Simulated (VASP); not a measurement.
OSZICAR of a VASP run on Fe₂O₃ (space group R-3c):

### OSZICAR
```
       N       E                     dE             d eps       ncg     rms          rms(c)
DAV:   1     0.761194337322E+03    0.76119E+03   -0.27619E+04  2184   0.160E+03
DAV:   2     0.720877060560E+02   -0.68911E+03   -0.64804E+03  2306   0.438E+02
DAV:   3    -0.713244329222E+02   -0.14341E+03   -0.13848E+03  2650   0.213E+02
DAV:   4    -0.824274513813E+02   -0.11103E+02   -0.11017E+02  3242   0.571E+01
DAV:   5    -0.831813342367E+02   -0.75388E+00   -0.75079E+00  3034   0.135E+01    0.465E+01
DAV:   6    -0.640191868889E+02    0.19162E+02   -0.23642E+02  3192   0.154E+02    0.568E+01
DAV:   7    -0.621093438697E+02    0.19098E+01   -0.32077E+01  3448   0.677E+01    0.285E+01
DAV:   8    -0.626310282953E+02   -0.52168E+00   -0.52271E+00  3048   0.129E+01    0.197E+01
DAV:   9    -0.628296987626E+02   -0.19867E+00   -0.62413E+00  3900   0.214E+01    0.546E+00
DAV:  10    -0.631174653225E+02   -0.28777E+00   -0.72980E-01  3412   0.104E+01    0.192E+00
DAV:  11    -0.631462226708E+02   -0.28757E-01   -0.32751E-01  3194   0.615E+00    0.104E+00
DAV:  12    -0.631797180089E+02   -0.33495E-01   -0.14039E-01  3464   0.243E+00    0.733E-01
DAV:  13    -0.631934991621E+02   -0.13781E-01   -0.77830E-02  3250   0.135E+00    0.448E-01
DAV:  14    -0.632009736487E+02   -0.74745E-02   -0.56818E-02  3534   0.936E-01    0.123E-01
DAV:  15    -0.632054578994E+02   -0.44843E-02   -0.43809E-02  2850   0.406E-01    0.194E-01
DAV:  16    -0.632085044692E+02   -0.30466E-02   -0.30281E-02  3062   0.174E-01    0.623E-02
DAV:  17    -0.632108366731E+02   -0.23322E-02   -0.23305E-02  3364   0.135E-01    0.562E-02
DAV:  18    -0.632128063404E+02   -0.19697E-02   -0.19663E-02  2816   0.929E-02    0.517E-02
DAV:  19    -0.632144891074E+02   -0.16828E-02   -0.16820E-02  3040   0.904E-02    0.380E-02
DAV:  20    -0.632161262361E+02   -0.16371E-02   -0.16364E-02  2304   0.628E-02    0.368E-02
DAV:  21    -0.632176938600E+02   -0.15676E-02   -0.15680E-02  1314   0.409E-02    0.555E-02
DAV:  22    -0.632191743335E+02   -0.14805E-02   -0.14930E-02  1902   0.607E-02    0.769E-02
DAV:  23    -0.632205470469E+02   -0.13727E-02   -0.13792E-02  1474   0.454E-02    0.942E-02
DAV:  24    -0.632219538908E+02   -0.14068E-02   -0.13996E-02  1610   0.442E-02    0.940E-02
DAV:  25    -0.632231506678E+02   -0.11968E-02   -0.11994E-02  1568   0.368E-02    0.959E-02
DAV:  26    -0.632241469374E+02   -0.99627E-03   -0.99674E-03  1242   0.266E-02    0.106E-01
DAV:  27    -0.632250566593E+02   -0.90972E-03   -0.92473E-03  1228   0.306E-02    0.119E-01
DAV:  28    -0.632259613571E+02   -0.90470E-03   -0.89439E-03  1538   0.309E-02    0.119E-01
DAV:  29    -0.632267615572E+02   -0.80020E-03   -0.93149E-03  3326   0.874E-02    0.202E-01
DAV:  30    -0.632274049908E+02   -0.64343E-03   -0.52863E-03  3314   0.834E-02    0.128E-01
DAV:  31    -0.632276593291E+02   -0.25434E-03   -0.29124E-03  2066   0.342E-02    0.147E-01
DAV:  32    -0.632278858160E+02   -0.22649E-03   -0.18924E-03  2240   0.328E-02    0.123E-01
DAV:  33    -0.632280671357E+02   -0.18132E-03   -0.12517E-03  3408   0.608E-02    0.721E-02
DAV:  34    -0.632281836352E+02   -0.11650E-03   -0.92986E-04  3350   0.646E-02    0.391E-02
DAV:  35    -0.632282527674E+02   -0.69132E-04   -0.68146E-04  2636   0.329E-02    0.385E-02
DAV:  36    -0.632283088814E+02   -0.56114E-04   -0.56085E-04  1526   0.119E-02    0.368E-02
DAV:  37    -0.632283549772E+02   -0.46096E-04   -0.51349E-04  2040   0.305E-02    0.353E-02
DAV:  38    -0.632284004741E+02   -0.45497E-04   -0.45790E-04  1458   0.139E-02    0.352E-02
DAV:  39    -0.632284457736E+02   -0.45299E-04   -0.42294E-04  1438   0.165E-02    0.297E-02
DAV:  40    -0.632284877257E+02   -0.41952E-04   -0.40484E-04  1746   0.176E-02    0.227E-02
DAV:  41    -0.632285232109E+02   -0.35485E-04   -0.35296E-04  1228   0.113E-02    0.180E-02
DAV:  42    -0.632285551679E+02   -0.31957E-04   -0.31825E-04  1202   0.871E-03    0.150E-02
DAV:  43    -0.632285849137E+02   -0.29746E-04   -0.30556E-04  1192   0.120E-02    0.146E-02
DAV:  44    -0.632286147521E+02   -0.29838E-04   -0.29804E-04  1188   0.768E-03    0.181E-02
DAV:  45    -0.632286434462E+02   -0.28694E-04   -0.27928E-04  1188   0.956E-03    0.152E-02
DAV:  46    -0.632286725646E+02   -0.29118E-04   -0.28841E-04  1188   0.894E-03    0.147E-02
DAV:  47    -0.632286976246E+02   -0.25060E-04   -0.25147E-04  1186   0.902E-03    0.146E-02
DAV:  48    -0.632287315221E+02   -0.33897E-04   -0.33904E-04  1188   0.499E-03    0.172E-02
DAV:  49    -0.632287594293E+02   -0.27907E-04   -0.28212E-04  1184   0.782E-03    0.190E-02
DAV:  50    -0.632287845279E+02   -0.25099E-04   -0.25126E-04  1180   0.384E-03    0.216E-02
DAV:  51    -0.632288051652E+02   -0.20637E-04   -0.22018E-04  1172   0.107E-02    0.281E-02
DAV:  52    -0.632288273608E+02   -0.22196E-04   -0.21898E-04  1176   0.545E-03    0.306E-02
DAV:  53    -0.632288470907E+02   -0.19730E-04   -0.19865E-04  1172   0.536E-03    0.308E-02
DAV:  54    -0.632288657663E+02   -0.18676E-04   -0.18528E-04  1170   0.481E-03    0.357E-02
DAV:  55    -0.632288832133E+02   -0.17447E-04   -0.17734E-04  1168   0.497E-03    0.366E-02
DAV:  56    -0.632289012787E+02   -0.18065E-04   -0.17964E-04  1164   0.295E-03    0.394E-02
DAV:  57    -0.632289186565E+02   -0.17378E-04   -0.17578E-04  1162   0.520E-03    0.391E-02
DAV:  58    -0.632289348637E+02   -0.16207E-04   -0.16451E-04  1162   0.297E-03    0.422E-02
DAV:  59    -0.632289506413E+02   -0.15778E-04   -0.16230E-04  1162   0.418E-03    0.438E-02
DAV:  60    -0.632289667046E+02   -0.16063E-04   -0.15916E-04  1162   0.278E-03    0.460E-02
DAV:  61    -0.632289820156E+02   -0.15311E-04   -0.15728E-04  1162   0.424E-03    0.467E-02
DAV:  62    -0.632289968729E+02   -0.14857E-04   -0.15530E-04  1164   0.316E-03    0.505E-02
DAV:  63    -0.632290119960E+02   -0.15123E-04   -0.15434E-04  1162   0.383E-03    0.513E-02
DAV:  64    -0.632290288087E+02   -0.16813E-04   -0.16883E-04  1164   0.221E-03    0.548E-02
DAV:  65    -0.632290453889E+02   -0.16580E-04   -0.16885E-04  1162   0.365E-03    0.554E-02
DAV:  66    -0.632290628929E+02   -0.17504E-04   -0.17579E-04  1158   0.498E-03    0.632E-02
DAV:  67    -0.632290792651E+02   -0.16372E-04   -0.17018E-04  1156   0.480E-03    0.644E-02
DAV:  68    -0.632290961786E+02   -0.16914E-04   -0.17327E-04  1152   0.262E-03    0.677E-02
DAV:  69    -0.632291129981E+02   -0.16819E-04   -0.17308E-04  1152   0.370E-03    0.686E-02
DAV:  70    -0.632291285807E+02   -0.15583E-04   -0.15706E-04  1146   0.208E-03    0.713E-02
DAV:  71    -0.632291425350E+02   -0.13954E-04   -0.15644E-04  1140   0.537E-03    0.754E-02
DAV:  72    -0.632291573693E+02   -0.14834E-04   -0.14966E-04  1140   0.337E-03    0.779E-02
DAV:  73    -0.632291712904E+02   -0.13921E-04   -0.14878E-04  1140   0.403E-03    0.791E-02
DAV:  74    -0.632291875548E+02   -0.16264E-04   -0.17503E-04  1140   0.316E-03    0.845E-02
DAV:  75    -0.632292032820E+02   -0.15727E-04   -0.16927E-04  1140   0.420E-03    0.863E-02
DAV:  76    -0.632292192920E+02   -0.16010E-04   -0.15858E-04  1134   0.336E-03    0.879E-02
DAV:  77    -0.632292342538E+02   -0.14962E-04   -0.15713E-04  1134   0.355E-03    0.881E-02
DAV:  78    -0.632292499575E+02   -0.15704E-04   -0.15938E-04  1134   0.207E-03    0.922E-02
DAV:  79    -0.632292659192E+02   -0.15962E-04   -0.16260E-04  1134   0.399E-03    0.916E-02
DAV:  80    -0.632292892949E+02   -0.23376E-04   -0.23428E-04  1134   0.269E-03    0.978E-02
DAV:  81    -0.632293026369E+02   -0.13342E-04   -0.20134E-04  1132   0.963E-03    0.105E-01
DAV:  82    -0.632293657316E+02   -0.63095E-04   -0.63750E-04  1132   0.488E-03    0.122E-01
DAV:  83    -0.632294171572E+02   -0.51426E-04   -0.55877E-04  1126   0.105E-02    0.124E-01
DAV:  84    -0.632294406180E+02   -0.23461E-04   -0.25248E-04  1128   0.410E-03    0.136E-01
DAV:  85    -0.632294628692E+02   -0.22251E-04   -0.20640E-04  1126   0.697E-03    0.132E-01
DAV:  86    -0.632295142720E+02   -0.51403E-04   -0.51056E-04  1128   0.307E-03    0.145E-01
DAV:  87    -0.632295533325E+02   -0.39060E-04   -0.42628E-04  1122   0.913E-03    0.145E-01
DAV:  88    -0.632295652195E+02   -0.11887E-04   -0.12311E-04  1122   0.277E-03    0.148E-01
DAV:  89    -0.632295782129E+02   -0.12993E-04   -0.12624E-04  1122   0.440E-03    0.147E-01
DAV:  90    -0.632295876780E+02   -0.94652E-05   -0.98544E-05  1122   0.273E-03    0.149E-01
DAV:  91    -0.632295966238E+02   -0.89458E-05   -0.97851E-05  1122   0.349E-03    0.152E-01
DAV:  92    -0.632296041212E+02   -0.74974E-05   -0.79316E-05  1122   0.273E-03    0.154E-01
DAV:  93    -0.632296101156E+02   -0.59944E-05   -0.76039E-05  1122   0.311E-03    0.157E-01
DAV:  94    -0.632296190764E+02   -0.89608E-05   -0.75470E-05  1122   0.332E-03    0.156E-01
DAV:  95    -0.632296288364E+02   -0.97600E-05   -0.76767E-05  1122   0.517E-03    0.152E-01
DAV:  96    -0.632296331728E+02   -0.43364E-05   -0.73815E-05  1122   0.501E-03    0.157E-01
DAV:  97    -0.632296412616E+02   -0.80889E-05   -0.77022E-05  1122   0.279E-03    0.158E-01
DAV:  98    -0.632296483784E+02   -0.71167E-05   -0.74708E-05  1122   0.201E-03    0.159E-01
DAV:  99    -0.632296558788E+02   -0.75005E-05   -0.73783E-05  1122   0.269E-03    0.159E-01
DAV: 100    -0.632296649989E+02   -0.91201E-05   -0.94978E-05  1122   0.271E-03
   1 F= -.63229665E+02 E0= -.63156334E+02  d E =-.146663E+00  mag=    15.9997
```

### Question
Which electronic solver shows in the log?

### Answer
It is blocked Davidson (ALGO = Normal, or the opening steps of other solvers). The INCAR had ALGO = Normal.

### Question
How was spin treated?

### Answer
Collinear spin (ISPIN = 2): the summary line carries one mag value, 16.00 μB in the cell.

### Question
Can the final energy be trusted as converged?

### Answer
The run did not converge; its last values are not results. It stopped with EDIFF = 1E-6, NELM = 100 (PBE GGA + U (Dudarev), plane waves, VASP's PBE PAW potentials (set 64)).  The run has a spin-polarised start. Other spin orders were not tried in this run, though hematite's ground state is antiferromagnetic.

The structure comes from a computed database's Fe2O3 entry; how it stands against other phases isn't given here. The cell was not relaxed at this level. The run is one of a series of settings (NBANDS = 42 against the base run), some of them coarse on purpose. VASP warned that the highest band is occupied, so more bands are needed: all 42 majority-spin bands are full, which caps the moment at the 16 μB printed, below that of parallel high-spin Fe³⁺ ions.
